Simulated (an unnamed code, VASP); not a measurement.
# Cross-check of Zr3H2N2O2 between VASP and the unnamed code

Wanted: the spread between two codes on one cell, functional and k mesh. The structure shown is the start of the unnamed-code relaxation below; VASP solves that cell, so the two are compared at the walk's first step.

Calculated with the unnamed code; plane waves, with VASP 6.6.1 beside it; PBE.

### Step 1. The starting structure

The cell holds 9 atoms: 2 H, 2 O, 3 Zr and 2 N. Cell: a = 3.300 Å, b = 3.300 Å, c = 24.260 Å, α = 90.0°, β = 90.0°, γ = 120.0°. It derives from Zr3N2. Kind MXene sheet; termination OH; lattice typed, then relaxed in the plane. Vacuum lies along c.

### Step 2. The unnamed code: relaxation, PBE

The unnamed code runs on its default PAW (the set named soft_2) files.

The two programs are compared at the cell with which this relaxation starts, whose forces are those of its first step.

Input file input.yaml:

```yaml
crystal:
  lattice:
    - [3.3, 0.0, 0.0]
    - [-1.65, 2.8578838325, 0.0]
    - [0.0, 0.0, 24.26]
  atoms:
    - { symbol: H, position: [0.666666667, 0.333333333, 0.690849134] }
    - { symbol: O, position: [0.666666667, 0.333333333, 0.650453421] }
    - { symbol: Zr, position: [0.333333333, 0.666666667, 0.598928277] }
    - { symbol: "N", position: [0.0, 0.0, 0.549464138] }
    - { symbol: Zr, position: [0.666666667, 0.333333333, 0.5] }
    - { symbol: "N", position: [0.333333333, 0.666666667, 0.450535862] }
    - { symbol: Zr, position: [0.0, 0.0, 0.401071723] }
    - { symbol: O, position: [0.666666667, 0.333333333, 0.349546579] }
    - { symbol: H, position: [0.666666667, 0.333333333, 0.309150866] }
kpoints:
  mp_grid: { grid: [12, 12, 1] }
scf:
  occupations: { method: fermi_dirac, width: 0.05 }
  n_extra_bands: 9
hamiltonian:
  xc: pbe
  pseudopotentials: { kind: paw }
output:
  forces: true
  write_potential: true
  volumetric_format: []
relax:
  f_tol: 0.03
  max_steps: 45
  cell: { fix: [c, alpha, beta] }
```

Command:

```bash
$ dft run input.yaml --threads 8 --pin off --max-ram 22528MiB --backend cpu --events-out ev --progress --plain --runs-dir out
```

Numbers of over 12 decimals in the logs are rounded to 6 here.

Log:

```text
scf.n_extra_bands = 9 over 30 filled bands (N_el = 60.0): the run solves 39 bands
Engine: dft, aarch64-unknown-linux-gnu
Pseudopotentials: kind: paw
Pseudopotential: H, paw, valence charge 1, recommended cutoff 420 eV (normal), H.paw
Pseudopotential: O, paw, valence charge 6, recommended cutoff 420 eV (normal), O.paw
Pseudopotential: Zr, paw, valence charge 12, recommended cutoff 420 eV (normal), Zr.paw
Pseudopotential: N, paw, valence charge 5, recommended cutoff 420 eV (normal), N.paw
Functional definition: PBE
  parameter kappa = 0.804
  parameter beta = 0.066725
  exchange = pbe_x(kappa = kappa, mu = beta*pi^2/3)
  correlation = pbe_c(beta = beta)
Crystal: 9 atoms, lattice volume = 228.796 Å³
Basis set: ecut = 420 eV, 4533 PW (Γ), exchange–correlation on 48×48×360 points (8 copies of the dense FFT grid, shifted against one another)
Bands: 39, of which v1, the nominal top of the filled ones, is band 30 counted from 1 (29 counted from 0)
Symmetry: 12 space group operations
Space group: P-3m1 (ITA 164), of the structure as read, at distance tolerance 6.1e-5 Å
k-points: 19 of 144
Non-local potential: H, projectors of the file, l = 0: 2, l = 1: 1
Non-local potential: O, projectors of the file, l = 0: 2, l = 1: 2, l = 2: 1
Non-local potential: Zr, projectors of the file, l = 0: 3, l = 1: 2, l = 2: 2, l = 3: 2
Non-local potential: N, projectors of the file, l = 0: 2, l = 1: 2, l = 2: 1
PAW form: soft (Blöchl's): semilocal exchange-correlation on the pseudo side does not see the compensation charge
PAW one-centre angular grid: H, 110 points (default); XC on 64 Gauss nodes
PAW one-centre angular grid: O, 110 points (default); XC on 64 Gauss nodes
PAW one-centre angular grid: Zr, 590 points (default); XC on 64 Gauss nodes
PAW one-centre angular grid: N, 110 points (default); XC on 64 Gauss nodes
Initial density: superposition of atomic densities (neutral atoms: chi_scale 0, normalization atom), corrected by the library's trained network
Initial wavefunctions: pseudopotential atomic-orbital guess
Functional: x = pbe(κ = 0.804, μ = 0.219515), c = pbe(β = 0.066725)
SCF iter   1: F=—  HF=-14495.334830 eV  |F-HF|=—  |Δ(HF+E_count)|=         —  Δρ=5.39e-3  dr2=9.31e-1  ethr=1.77e-3  ⟨swp⟩=7.5  Hψ=3459  notcnv=0  defer=3
preconditioner: auto → LDOS  [insulator: Δε(μ)=0.126 eV  Ē_g=10.737 eV  σ=0.050 eV  W_gap=0.50  n_scr=16 (ndim 8)  ℏωp=14.7 eV  f_vac=0.563  D(μ)=1.49/eV (n_scr^D=8)  ε∞_Penn≈2.9  β→1.0]
SCF iter   2: F=—  HF=-14495.300267 eV  |F-HF|=—  |Δ(HF+E_count)|=   3.46e-2  Δρ=4.25e-3  dr2=3.94e-1  ethr=1.55e-3  ⟨swp⟩=2.6  Hψ=1071  notcnv=0  defer=27
SCF iter   3: F=—  HF=-14495.271402 eV  |F-HF|=—  |Δ(HF+E_count)|=   2.89e-2  Δρ=7.00e-4  dr2=1.07e-2  ethr=6.56e-4  ⟨swp⟩=2.6  Hψ=1051  notcnv=0  defer=27
SCF iter   4: F=—  HF=-14495.271947 eV  |F-HF|=—  |Δ(HF+E_count)|=   5.45e-4  Δρ=7.53e-4  dr2=2.07e-3  ethr=1.78e-5  ⟨swp⟩=2.6  Hψ=1162  notcnv=0  defer=27
SCF iter   5: F=—  HF=-14495.271822 eV  |F-HF|=—  |Δ(HF+E_count)|=   1.25e-4  Δρ=1.86e-4  dr2=1.51e-4  ethr=3.45e-6  ⟨swp⟩=2.2  Hψ=1055  notcnv=0  defer=27
SCF iter   6: F=—  HF=-14495.271963 eV  |F-HF|=—  |Δ(HF+E_count)|=   1.42e-4  Δρ=1.37e-4  dr2=6.08e-5  ethr=2.51e-7  ⟨swp⟩=2.5  Hψ=1124  notcnv=0  defer=27
SCF iter   7: F=—  HF=-14495.272200 eV  |F-HF|=—  |Δ(HF+E_count)|=   2.37e-4  Δρ=5.21e-5  dr2=7.66e-6  ethr=1.01e-7  ⟨swp⟩=2.2  Hψ=1029  notcnv=0  defer=27
SCF iter   8: F=—  HF=-14495.272206 eV  |F-HF|=—  |Δ(HF+E_count)|=   5.81e-6  Δρ=1.92e-5  dr2=3.01e-6  ethr=1.28e-8  ⟨swp⟩=2.5  Hψ=1082  notcnv=0  defer=27
SCF iter   9: F=—  HF=-14495.272206 eV  |F-HF|=—  |Δ(HF+E_count)|=   6.86e-7  Δρ=5.93e-6  dr2=1.80e-7  ethr=5.02e-9  ⟨swp⟩=2.4  Hψ=984  notcnv=0  defer=27
SCF iter  10: F=-14495.272206 eV  HF=-14495.272206 eV  |F-HF|=1.97e-8  |Δ(HF+E_count)|=   1.57e-7  Δρ=2.02e-6  dr2=4.31e-8  ethr=1.67e-10  ⟨swp⟩=10.9  Hψ=5220  notcnv=0
SCF 1 converged in 10 iterations: F = -14495.272206 eV  dr2 = 4.31e-8
  greatest PAW one-centre occupation: 0.996 electrons in one spin orbital (limit 2), on the Zr atom at site 6 (counted from 0), in its partial waves of l = 0
relax step   1: F+E_penalty+E_count = -14495.27220632 eV  Δ(F+E_penalty+E_count) = +0.000e0 eV  max|allowed force component| = 1.258e0 eV/Å  Δτ_max = 0.0000 Å  P = +2.874 GPa  Ω = 228.796 Å³  fix = [c, alpha, beta]  reactions: c +6.008 GPa  (10 SCF iters, dr2 threshold 1.00e-7 eV, accepted)
Crystal: 9 atoms, lattice volume = 226.477 Å³
Basis set: ecut = 420 eV, 4497 PW (Γ), exchange–correlation on 48×48×360 points (8 copies of the dense FFT grid, shifted against one another)
Initial density: handed on by an earlier stage of this run
Initial wavefunctions: those handed on with the density
SCF iter   1: F=—  HF=-14495.896003 eV  |F-HF|=—  |Δ(HF+E_count)|=         —  Δρ=2.59e-2  dr2=2.92e0  ethr=3.10e-3  ⟨swp⟩=10.9  Hψ=3496  notcnv=0  defer=1
[...]
Initial wavefunctions: pseudopotential atomic-orbital guess (no wavefunctions were taken with the density)
iter 1 solved again at ethr=2.05e-7 eV; its pass at ethr=3.10e-3 eV (dr2=1.23e-4 eV) is discarded
SCF iter   1: F=—  HF=-14495.628376 eV  |F-HF|=—  |Δ(HF+E_count)|=         —  Δρ=1.20e-4  dr2=4.50e-6  ethr=2.05e-7  ⟨swp⟩=4.3  Hψ=5741  notcnv=0
preconditioner: auto → LDOS  [metal: Δε(μ)=0.108 eV  Ē_g=10.630 eV  σ=0.050 eV  W_gap=0.45  n_scr=16 (ndim 8)  ℏωp=14.9 eV  f_vac=0.553  D(μ)=1.98/eV (n_scr^D=8)  β→1.0]
SCF iter   2: F=—  HF=-14495.628255 eV  |F-HF|=—  |Δ(HF+E_count)|=   1.21e-4  Δρ=4.70e-5  dr2=3.57e-6  ethr=7.49e-9  ⟨swp⟩=2.2  Hψ=1154  notcnv=0
SCF iter   3: F=—  HF=-14495.628254 eV  |F-HF|=—  |Δ(HF+E_count)|=   8.27e-7  Δρ=1.82e-5  dr2=7.10e-7  ethr=5.94e-9  ⟨swp⟩=2.1  Hψ=1107  notcnv=0
SCF iter   4: F=—  HF=-14495.628254 eV  |F-HF|=—  |Δ(HF+E_count)|=   1.33e-7  Δρ=4.71e-6  dr2=5.64e-8  ethr=1.18e-9  ⟨swp⟩=2.1  Hψ=1056  notcnv=0
SCF iter   5: F=—  HF=-14495.628254 eV  |F-HF|=—  |Δ(HF+E_count)|=   5.82e-9  Δρ=1.00e-6  dr2=4.18e-9  ethr=9.40e-11  ⟨swp⟩=2.1  Hψ=1087  notcnv=0
SCF iter   6: F=—  HF=-14495.628254 eV  |F-HF|=—  |Δ(HF+E_count)|=   1.33e-9  Δρ=2.23e-7  dr2=8.60e-10  ethr=6.97e-12  ⟨swp⟩=2.2  Hψ=941  notcnv=0
SCF iter   7: F=—  HF=-14495.628254 eV  |F-HF|=—  |Δ(HF+E_count)|=  5.09e-11  Δρ=1.07e-7  dr2=9.01e-11  ethr=1.43e-12  ⟨swp⟩=2.3  Hψ=960  notcnv=0
SCF iter   8: F=-14495.628254 eV  HF=-14495.628254 eV  |F-HF|=1.82e-11  |Δ(HF+E_count)|=  2.55e-11  Δρ=4.40e-8  dr2=2.03e-11  ethr=1.00e-12  ⟨swp⟩=9.1  Hψ=3679  notcnv=0
SCF 7 converged in 8 iterations: F = -14495.628254 eV  dr2 = 2.03e-11
relax step   7: F+E_penalty+E_count = -14495.62825374 eV  Δ(F+E_penalty+E_count) = +7.343e-3 eV  max|allowed force component| = 1.172e-2 eV/Å  Δτ_max = 0.0000 Å  P = -0.035 GPa  Ω = 222.781 Å³  fix = [c, alpha, beta]  reactions: c -0.009 GPa  stress off target by 4.79e-2 GPa on what of the cell is left free  SCF on the basis re-selected at this cell (its energy is not comparable with the rows above)  (8 SCF iters)
basis re-selected at this cell: Δ(F+E_penalty+E_count) = +7.343e-3 eV, ΔP = -0.048 GPa vs the last step (what re-selecting the basis moved, of the pressure what is left beyond the Pulay correction that the steps carried, after the strain that the cell walked since its last selection, with what the two solves' SCF thresholds leave and, on support functions, any second-order correction that the steps lacked; it is no m [...]
WARN: The output density's exchange-correlation potential varies sharply where the density is thin. Do not read a vacuum level from v_tot or v_xc, or from such a field of the output density. On a cell that repeats whose density bears no net charge and no dipole along the vacuum's axis use v_es (v_loc + v_h of the components); under efield.dipole_correction with no amplitude use v_es + v_field, which holds any externa [...]
SCF converged after 8 iterations
Free energy (F): -14495.628254 eV
Harris-Foulkes:  -14495.628254 eV  (|F-HF|=1.82e-11)
Internal energy: -14495.611195 eV  (E = F + TS)
E sigma→0 (E₀):  -14495.619724 eV
Entropy (-TS):   -0.017059 eV (-1.895 meV/atom)
Fermi energy:    4.947051 eV
--- Per-component energies (eV) ---
  E_band       = -809.532079
  E_kinetic    = 1648.955099
  E_local      = -58452.220797  (includes V_loc(G=0)·N_el)
  E_nonlocal   = 425.521647
  E_hartree    = 28431.037554
  E_xc         = -775.450535
  E_vxc        = -943.577672  (∫ρ·V_xc dr)
  E_paw        = -9432.769587  (= ΣΔE_a)
  E_vpaw       = -350.289491  (= ΣTr[D̂ρ^β])
  E_aug_tail   = 0.002824  (compensation charges beyond the density's cutoff)
  E_ewald      = 23659.312601
  E_smearing   = -0.017059  (= −TS)
  E_closure    = -0.000000  (closes the sum)
  Σ components = -14495.628254   (vs F -14495.628254, Δ=0.00e0)
--- Forces (eV/Å), atoms counted from 1 ---
  atom   1  H      0.00000000     0.00000000    -0.01094922
  atom   2  O      0.00000000    -0.00000000     0.01101041
  atom   3  Zr     0.00000000     0.00000000     0.00780359
  atom   4  N     -0.00000000    -0.00000000    -0.01172231
  atom   5  Zr     0.00000000    -0.00000000     0.00000000
  atom   6  N      0.00000000     0.00000000     0.01172231
  atom   7  Zr    -0.00000000    -0.00000000    -0.00780359
  atom   8  O      0.00000000     0.00000000    -0.01101041
  atom   9  H      0.00000000    -0.00000000     0.01094922
  max |Σ_I F_I| component: 1.86e-17 eV/Å
--- Stress (GPa, compression-positive) ---
       -0.047900       0.000000      -0.000000
        0.000000      -0.047900      -0.000000
       -0.000000      -0.000000      -0.009331
  P = ⅓ Tr σ = -0.0350 GPa (-0.350 kbar)
--- Band table (eV; the first three rows and the last of 19) ---
  k-point 0: bands = [... 26 lower, 1.0736, 1.0736, 4.5111, 4.6470, 4.6470, 4.7799, 4.7913, 5.5314, ... 5 higher]
  k-point 1: bands = [... 26 lower, 0.7547, 0.9855, 4.2654, 4.6088, 4.8109, 4.8574, 4.9657, 5.5345, ... 5 higher]
  k-point 2: bands = [... 26 lower, 0.4377, 0.8124, 3.5766, 4.7974, 5.0800, 5.2676, 5.2985, 5.3925, ... 5 higher]
  k-point 18: bands = [... 26 lower, -0.0987, -0.0987, 5.2622, 5.3217, 5.3217, 5.8939, 6.4712, 6.4712, ... 5 higher]
--- Relaxed structure (6 steps of the walk, 5 accepted, 1 SCFs on fresh bases) ---
  F+E_penalty+E_count = -14495.62825374 eV   max|allowed force component| = 1.172e-2 eV/Å   (the final SCF, on the basis selected at the relaxed cell)
  cell:  # Å, volume = 222.7810 Å³
    - [3.256330, 0.0, 0]
    - [-1.628165, 2.820064, 0]
    - [0, 0, 24.26]
  atoms:
    - { symbol: H, position: [0.666667, 0.333333, 0.701610] }
    - { symbol: O, position: [0.666667, 0.333333, 0.661317] }
    - { symbol: Zr, position: [0.333333, 0.666667, 0.605351] }
    - { symbol: N, position: [1.1307827096440432e-17, 8.223874253128851e-18, 0.555541] }
    - { symbol: Zr, position: [0.666667, 0.333333, 0.500000] }
    - { symbol: N, position: [0.333333, 0.666667, 0.444459] }
    - { symbol: Zr, position: [1.1307827096442839e-17, 8.223874253136213e-18, 0.394649] }
    - { symbol: O, position: [0.666667, 0.333333, 0.338683] }
    - { symbol: H, position: [0.666667, 0.333333, 0.298390] }
```

The job ended after 14 s (8 threads of Arm Neoverse V1, shared host; peak memory 0.95 GiB).

The column dr2 measures how far the density is from self-consistency, as an energy; F and HF (Harris–Foulkes) agree once it is small.

(Part 1 of 2 ends here.)

[Lines on the potential files, build, host, timing and source positions are cut from VASP's logs without a mark.]

[Logs are printed without paths, hosts, clocks, repeated set-up lines and the standing remarks that a program may print on its own settings, such as how far it seeks lower states.]

[Hosts, paths, dates, database ids (printed as entryN), source tags and the programs' standing remarks are cut or masked in the printed files.]

[VASP runs that did not converge can be left out without a line of their own.]
